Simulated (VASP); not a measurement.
VASP input:

**INCAR**
```
SYSTEM = HfB2
PREC = Accurate
ENCUT = 520
EDIFF = 1E-6
NELM = 100
ALGO = Normal
LREAL = .FALSE.
LASPH = .TRUE.
ISMEAR = 1
SIGMA = 0.1
GGA = PE
LMAXMIX = 6
LWAVE = .FALSE.
LCHARG = .FALSE.
ISIF = 2
IBRION = 2
NSW = 40
EDIFFG = -0.01
```

**POSCAR**
```
HfB2
1
    1.5700000000    -2.7193200000     0.0000000000
    1.5700000000     2.7193200000     0.0000000000
    0.0000000000     0.0000000000     3.4800000000
Hf B
1 2
Selective dynamics
Direct
  0.0290230857   0.0474100353   0.0000000000 F F F
  0.3333330000   0.6666670000   0.5000000000 F F F
  0.6666670000   0.3333330000   0.5000000000 F F F
```

### KPOINTS
```
Automatic mesh
0
Gamma
9 9 7
0 0 0
```

POTCAR, in this order: Hf_pv B (PBE.64 set). Program: vasp_std.

Output of the run:

File standard output:
```
 POSCAR found type information on POSCAR HfB
 POSCAR found :  2 types and       3 ions
 Reading from existing POTCAR
 Reading from existing POTCAR
 LDA part: xc-table for (Slater+PW92), standard interpolation
 POSCAR, INCAR and KPOINTS ok, starting setup
 WAVECAR not read
 entering main loop
       N       E                     dE             d eps       ncg     rms          rms(c)
DAV:   1     0.275509541759E+02    0.27551E+02   -0.84460E+03  3936   0.127E+03
DAV:   2    -0.270063408029E+02   -0.54557E+02   -0.51263E+02  4784   0.239E+02
DAV:   3    -0.286536018107E+02   -0.16473E+01   -0.16200E+01  5172   0.320E+01
DAV:   4    -0.286660986955E+02   -0.12497E-01   -0.12481E-01  4768   0.308E+00
DAV:   5    -0.286662460067E+02   -0.14731E-03   -0.14726E-03  5192   0.258E-01    0.531E+01
DAV:   6    -0.263765872680E+02    0.22897E+01   -0.53370E+00  4868   0.152E+01    0.387E+01
DAV:   7    -0.263388351800E+02    0.37752E-01   -0.16147E+00  5056   0.874E+00    0.119E+01
DAV:   8    -0.262778229740E+02    0.61012E-01   -0.43047E-01  4808   0.464E+00    0.180E+00
DAV:   9    -0.262736698258E+02    0.41531E-02   -0.29979E-02  4668   0.137E+00    0.277E-01
DAV:  10    -0.262736411393E+02    0.28687E-04   -0.80200E-04  4852   0.244E-01    0.362E-01
DAV:  11    -0.262736344913E+02    0.66480E-05   -0.13664E-04  4888   0.903E-02    0.161E-01
DAV:  12    -0.262736305929E+02    0.38984E-05   -0.99684E-06  4848   0.282E-02    0.174E-02
DAV:  13    -0.262736307479E+02   -0.15493E-06   -0.42578E-07  2848   0.650E-03
   1 F= -.26273631E+02 E0= -.26273731E+02  d E =-.262736E+02
 curvature:   0.00 expect dE= 0.000E+00 dE for cont linesearch  0.000E+00
 trial: gam= 0.00000 g(F)=  0.000E+00 g(S)=  0.000E+00 ort = 0.000E+00 (trialstep = 0.100E+01)
 search vector abs. value=  0.100E-09
 reached required accuracy - stopping structural energy minimisation
```

### OUTCAR
```
------------------------ aborting loop because EDIFF is reached ----------------------------------------
  FORCE on cell =-STRESS in cart. coord.  units (eV):
  Direction    XX          YY          ZZ          XY          YZ          ZX
  --------------------------------------------------------------------------------------
  Total        0.4599986      0.2889625      0.5584436      0.0817563      0.0000000      0.0000000
  in kB       24.8026378     15.5805522     30.1106875      4.4082121      0.0000000      0.0000000
  external PRESSURE =      23.4979592 kB  Pullay stress =       0.0000000 kB
  volume of cell :       29.71
      direct lattice vectors                 reciprocal lattice vectors
     1.570000000 -2.719320000  0.000000000     0.318471338 -0.183869497  0.000000000
     1.570000000  2.719320000  0.000000000     0.318471338  0.183869497  0.000000000
     0.000000000  0.000000000  3.480000000     0.000000000  0.000000000  0.287356322
 POSITION                                       TOTAL-FORCE (eV/Angst)
 -----------------------------------------------------------------------------------
      0.12000      0.05000      0.00000        -1.627774     -0.678141      0.000000
      1.57000      0.90644      1.74000         0.868828      0.393800      0.000000
      1.57000     -0.90644      1.74000         0.758946      0.284341      0.000000
 -----------------------------------------------------------------------------------
    total drift:                                0.000055     -0.000029     -0.000000
  FREE ENERGIE OF THE ION-ELECTRON SYSTEM (eV)
  ---------------------------------------------------
  free  energy   TOTEN  =       -26.2736307479 eV

  energy  without entropy=      -26.2739327505  energy(sigma->0) =      -26.27373142

 reached required accuracy - stopping structural energy minimisation
```
(Selected blocks of OUTCAR.)

The run ends quietly. Is anything wrong with it?

The cause: selective dynamics freezes every atom. The run ends without an error. Against the sound run, the energy per atom (σ→0) goes up by 0.038 eV/atom; the pressure goes up by 1.31 GPa; the largest force rises by 1.759 eV/Å. To mend it, correct POSCAR.
### POSCAR
```
HfB2
1
    1.5700000000    -2.7193200000     0.0000000000
    1.5700000000     2.7193200000     0.0000000000
    0.0000000000     0.0000000000     3.4800000000
Hf B
1 2
Direct
  0.0290230857   0.0474100353   0.0000000000
  0.3333330000   0.6666670000   0.5000000000
  0.6666670000   0.3333330000   0.5000000000
```
The mended run (PBE GGA, plane waves, VASP's PBE PAW potentials (set 64)) converges, and its OSZICAR ends with
```
   5 F= -.26388140E+02 E0= -.26388144E+02  d E =-.385902E-03
```

The compound is HfB2 in the AlB2 type structure. The cell was not relaxed at this level, atoms are displaced from their ideal sites.
